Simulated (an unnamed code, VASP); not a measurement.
# Cross-check of KCaF3 (perovskite KCaF3) between VASP and the unnamed code

Aim: how closely do two programs agree when they are given the same cell, functional and k mesh? The cell is generated by rule, not measured, and may not be a known phase. The cell is taken from a series of runs on this material, whose earlier steps may have relaxed, scaled, displaced or heated it; both programs get it as it stands.

Method: plane waves, with VASP 6.6.1 beside it; HSE06, in the unnamed code.

The structure was built from a prototype and need not be the compound's stable phase.

## (1) The structure

The structure is cubic, space group Pm-3m (No. 221). The conventional cell has a = 4.380 Å, b = 4.380 Å, c = 4.380 Å, α = 90.00°, β = 90.00°, γ = 90.00°. K has 12 F at 3.10 Å nearest. Nearest to Ca lie 6 F at 2.19 Å. Nearest to F lie 2 Ca at 2.19 Å and 4 K at 3.10 Å. Farther neighbours and most contacts between anions are not listed.

As a file:

```cif
data_structure
_symmetry_space_group_name_H-M 'Pm-3m'
_symmetry_Int_Tables_number 221
_cell_length_a 4.3800
_cell_length_b 4.3800
_cell_length_c 4.3800
_cell_angle_alpha 90.000
_cell_angle_beta 90.000
_cell_angle_gamma 90.000
_cell_volume 84.03
loop_
_atom_site_label
_atom_site_type_symbol
_atom_site_symmetry_multiplicity
_atom_site_Wyckoff_symbol
_atom_site_fract_x
_atom_site_fract_y
_atom_site_fract_z
_atom_site_occupancy
K1 K 1 a 0.00000 0.00000 0.00000 1
Ca1 Ca 1 b 0.50000 0.50000 0.50000 1
F1 F 3 c 0.50000 0.50000 0.00000 1
```

## (2) VASP: single point, HSE06

A single point takes one fixed geometry, so differences don't come from the geometry; what else differs is listed under the comparison.

Lines of VASP's logs that name or quote its potential files are left out.

The run reads the wave functions of an earlier VASP run, which isn't shown here.

Contents of INCAR:

```
SYSTEM = KCaF3
PREC = Accurate
ENCUT = 520
EDIFF = 1E-06
NELM = 100
ISMEAR = 0
SIGMA = 0.01
LREAL = .FALSE.
ALGO = Normal
LHFCALC = .TRUE.
AEXX = 0.25
GGA = PE
HFSCREEN = 0.208
LASPH = .TRUE.
NBANDS = 26
PRECFOCK = Fast
LORBIT = 11
LWAVE = .FALSE.
LCHARG = .FALSE.
KPAR = 8
ISIF = 2
```

Contents of POSCAR:

```
KCaF3
1.0
    4.3800000000      0.0000000000      0.0000000000
    0.0000000000      4.3800000000      0.0000000000
    0.0000000000      0.0000000000      4.3800000000
K Ca F
1 1 3
Direct
    0.0000000000      0.0000000000      0.0000000000
    0.5000000000      0.5000000000      0.5000000000
    0.5000000000      0.5000000000      0.0000000000
    0.0000000000      0.5000000000      0.5000000000
    0.5000000000      0.0000000000      0.5000000000
```

Contents of KPOINTS:

```
Automatic mesh
0
Gamma
4 4 4
0 0 0
```

PAW data sets: K_sv, Ca_sv and F (PBE family, release 64).

Started as:

```bash
> mpirun -np 8 vasp_std
```

Numbers of over 12 decimals in the logs are rounded to 6 here.

What it wrote:

```text
[banner, memory and clock lines left out]
running    8 mpi-ranks, on    1 nodes
 distrk:  each k-point on    1 cores,    8 groups
 distr:  one band on    1 cores,    1 groups

 POSCAR found type information on POSCAR K CaF
 POSCAR found :  3 types and       5 ions
|                                                                             |
|           W    W    AA    RRRRR   N    N  II  N    N   GGGG   !!!           |
|           W    W   A  A   R    R  NN   N  II  NN   N  G    G  !!!           |
|           W    W  A    A  R    R  N N  N  II  N N  N  G       !!!           |
|           W WW W  AAAAAA  RRRRR   N  N N  II  N  N N  G  GGG   !            |
|           WW  WW  A    A  R   R   N   NN  II  N   NN  G    G                |
|           W    W  A    A  R    R  N    N  II  N    N   GGGG   !!!           |
|                                                                             |
|     For optimal performance we recommend to set                             |
|       NCORE = 2 up to number-of-cores-per-socket                            |
|     NCORE specifies how many cores store one orbital (NPAR=cpu/NCORE).      |
|     This setting can greatly improve the performance of VASP for DFT.       |
|     The default, NCORE=1 might be grossly inefficient on modern             |
|     multi-core architectures or massively parallel machines. Do your        |
|     Unfortunately you need to use the default for GW and RPA                |
|     calculations (for HF NCORE is supported but not extensively tested      |
|     yet).                                                                   |
|                                                                             |

 LDA part: xc-table for (Slater+PW92), standard interpolation
 found WAVECAR, reading the header
 POSCAR, INCAR and KPOINTS ok, starting setup
 FFT: planning ... GRIDC
 FFT: planning ... GRID_SOFT
 FFT: planning ... GRID
 reading WAVECAR
 the WAVECAR file was read successfully
 initial charge from wavefunction
 entering main loop
       N       E                     dE             d eps       ncg     rms          rms(c)
DAV:   1    -0.304494401695E+02   -0.30449E+02   -0.81114E-01   666   0.843E+00    0.134E+00
DAV:   2    -0.304425071460E+02    0.69330E-02   -0.73484E-02   690   0.221E+00    0.727E-01
DAV:   3    -0.304397048833E+02    0.28023E-02   -0.16000E-02   620   0.887E-01    0.436E-01
DAV:   4    -0.304392064422E+02    0.49844E-03   -0.10870E-03   802   0.241E-01    0.258E-01
DAV:   5    -0.304388855958E+02    0.32085E-03   -0.35394E-04   648   0.154E-01    0.141E-01
DAV:   6    -0.304388016084E+02    0.83987E-04   -0.64699E-05   732   0.706E-02    0.806E-02
DAV:   7    -0.304387718741E+02    0.29734E-04   -0.13230E-05   654   0.341E-02    0.479E-02
DAV:   8    -0.304387630393E+02    0.88348E-05   -0.71618E-06   704   0.215E-02    0.290E-02
DAV:   9    -0.304387606905E+02    0.23488E-05   -0.17964E-06   506   0.125E-02    0.175E-02
DAV:  10    -0.304387601892E+02    0.50138E-06   -0.72733E-07   416   0.808E-03
   1 F= -.30438760E+02 E0= -.30438760E+02  d E =-.404577E-40
```

Hardware: 8 MPI ranks of Intel Xeon 6975P-C (Granite Rapids), shared host.

OUTCAR, selected parts (step 2):

```text
ion  position               nearest neighbor table
   1  0.000  0.000  0.000-
   2  0.500  0.500  0.500-   3 2.19   4 2.19   5 2.19   3 2.19   5 2.19   4 2.19
   3  0.500  0.500  0.000-   2 2.19   2 2.19
   4  0.000  0.500  0.500-   2 2.19   2 2.19
   5  0.500  0.000  0.500-   2 2.19   2 2.19

  LATTYP: Found a simple cubic cell.
 ALAT       =     4.3800000000

 Subroutine GETGRP returns: Found 48 space group operations
 (whereof 48 operations were pure point group operations)

The static configuration has the point symmetry O_h .

 Found     10 irreducible k-points:

   k-points           NKPTS =     10   k-points in BZ     NKDIM =     64   number of bands    NBANDS=     26

   dimension x,y,z NGX =    36 NGY =   36 NGZ =   36
   dimension x,y,z NGXF=    72 NGYF=   72 NGZF=   72

   ENCUT  =  520.0 eV  38.22 Ry    6.18 a.u.   8.14  8.14  8.14*2*pi/ulx,y,z

   NELECT =      40.0000    total number of electrons

 k-points in reciprocal lattice and weights: Automatic mesh
   0.00000000  0.00000000  0.00000000       0.016
   0.25000000  0.00000000  0.00000000       0.094
   0.50000000  0.00000000  0.00000000       0.047
   0.25000000  0.25000000  0.00000000       0.188
   0.50000000  0.25000000  0.00000000       0.188
   0.50000000  0.50000000  0.00000000       0.047
   0.25000000  0.25000000  0.25000000       0.125
   0.50000000  0.25000000  0.25000000       0.188
   0.50000000  0.50000000  0.25000000       0.094
   0.50000000  0.50000000  0.50000000       0.016

  exchange ACFDT corr.  =         0.00000000  see jH, gK, PRB 81, 115126

 average (electrostatic) potential at core
       1 -31.4901       2 -41.2612       3 -70.6173       4 -70.6173       5 -70.6173

 E-fermi :  -3.8695

 k-point     1 :       0.0000    0.0000    0.0000
  band No.  band energies     occupation
    ...
     16      -4.4057      2.00000
     17      -4.4057      2.00000
     18      -4.1028      2.00000
     19      -4.1028      2.00000
     20      -4.1028      2.00000
     21       4.5192      0.00000
     22       7.4886      0.00000
     23       7.4886      0.00000
     24       7.6363      0.00000
     25       7.6363      0.00000
    ...

 k-point     2 :       0.2500    0.0000    0.0000
  band No.  band energies     occupation
    ...
     16      -4.5029      2.00000
     17      -4.5029      2.00000
     18      -4.4721      2.00000
     19      -4.1462      2.00000
     20      -4.1462      2.00000
     21       5.3178      0.00000
     22       7.7882      0.00000
     23       7.8595      0.00000
     24       7.9104      0.00000
     25       8.0787      0.00000
    ...

 k-point     3 :       0.5000    0.0000    0.0000
  band No.  band energies     occupation
    ...
     16      -4.6557      2.00000
     17      -4.6557      2.00000
     18      -4.5370      2.00000
     19      -4.1785      2.00000
     20      -4.1785      2.00000
     21       6.6875      0.00000
     22       7.4584      0.00000
     23       8.1599      0.00000
     24       8.4234      0.00000
     25       8.6825      0.00000
    ...

  Total        1.4646854      1.4646854      1.4646854      0.0000000     -0.0000000      0.0000000
  in kB       27.9275350     27.9275350     27.9275350      0.0000000     -0.0000000      0.0000000
  external PRESSURE =      27.9275350 kB  Pullay stress =       0.0000000 kB

  energy-cutoff  :      520.00
  volume of cell :       84.03
      direct lattice vectors                 reciprocal lattice vectors
     4.380000000  0.000000000  0.000000000     0.228310502  0.000000000  0.000000000
     0.000000000  4.380000000  0.000000000     0.000000000  0.228310502  0.000000000
     0.000000000  0.000000000  4.380000000     0.000000000  0.000000000  0.228310502

 POSITION                                       TOTAL-FORCE (eV/Angst)
 -----------------------------------------------------------------------------------
      0.00000      0.00000      0.00000         0.000000      0.000000      0.000000
      2.19000      2.19000      2.19000         0.000000      0.000000      0.000000
      2.19000      2.19000      0.00000         0.000000      0.000000      0.000000
      0.00000      2.19000      2.19000         0.000000      0.000000      0.000000
      2.19000      0.00000      2.19000         0.000000      0.000000      0.000000
 -----------------------------------------------------------------------------------
    total drift:                                0.000000      0.000001      0.000001

  FREE ENERGIE OF THE ION-ELECTRON SYSTEM (eV)
  ---------------------------------------------------
  free  energy   TOTEN  =       -30.4387601892 eV

  energy  without entropy=      -30.4387601892  energy(sigma->0) =      -30.43876019

 total charge
# of ion       s       p       d       tot
------------------------------------------
    1        1.952   5.622   0.010   7.583
    2        2.033   5.904   0.263   8.200
    3        1.742   4.416   0.000   6.158
    4        1.742   4.416   0.000   6.158
    5        1.742   4.416   0.000   6.158
--------------------------------------------------
tot          9.210  24.775   0.273  34.257

[... 3 further parts left out ...]
```

The run ends at a pressure of 2.79 GPa.

(Continued in part 2 of 2.)

[Lines on the potential files, build, host, timing and source positions are cut from VASP's logs without a mark.]

[Logs are printed without paths, hosts, clocks, repeated set-up lines and the standing remarks that a program may print on its own settings, such as how far it seeks lower states.]

[Hosts, paths, dates, database ids (printed as entryN), source tags and the programs' standing remarks are cut or masked in the printed files.]

[VASP runs that did not converge can be left out without a line of their own.]
